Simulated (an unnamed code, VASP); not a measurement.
## One calculation of LuAs, two programs

```
Lu As
1.0
     3.85549    0.00000    0.00000
     0.00000    3.85549    0.00000
     0.00000    0.00000   28.00000
Lu As
1 1
Cartesian
  0.0000 0.0000 13.9996
  1.9277 1.9277 14.0004
```

The cell was built by a generator and needn't be a form met in nature.

Alike in both runs: functional PBE; dispersion D3(BJ); k mesh 10 × 10 × 1; occupations gaussian, width 0.01 eV; no spin polarisation.

The unnamed code relaxed the structure, and its values are those at the end. VASP's run is a single point on that final structure, the one shown.

```csv
,VASP,unnamed code
version,VASP 6.6.1,unnamed code
potentials or method,"VASP PAW PBE potentials, release 64 (Lu, As)","scalar-relativistic, plane waves, PAW"
plane-wave cutoff (eV),520,420
valence electrons in the cell,30,40
```

|  | VASP | unnamed code | unnamed code less VASP |
| --- | --- | --- | --- |
| gap on the k mesh at the Fermi level (eV) | none | none | - |
| work function, face that differs most (eV) | 3.18 | 3.21 | +0.024 |

A gap of «none» marks a metal or a gap that the smearing closes. With one functional, cell and mesh, what is left measures potentials, basis and numerics. The two sets of potentials don't hold the same shells in valence. The unnamed code warned: «xc_potential_rough_in_thin_density».

Spin-orbit coupling is left out, which matters for the levels of Lu.

Cost of the runs:

- unnamed code: 14 s of wall time on 8 threads of an Intel Xeon 6975P-C (Granite Rapids), started by `dft run input.yaml --threads 8 --pin off --max-ram 14336MiB --backend cpu --events-out ev --progress --plain --runs-dir out`.

Each run was timed once on a host shared with other jobs, which can slow it. The unnamed code's time covers its whole relaxation, of 5 steps. The unnamed code was a development build.
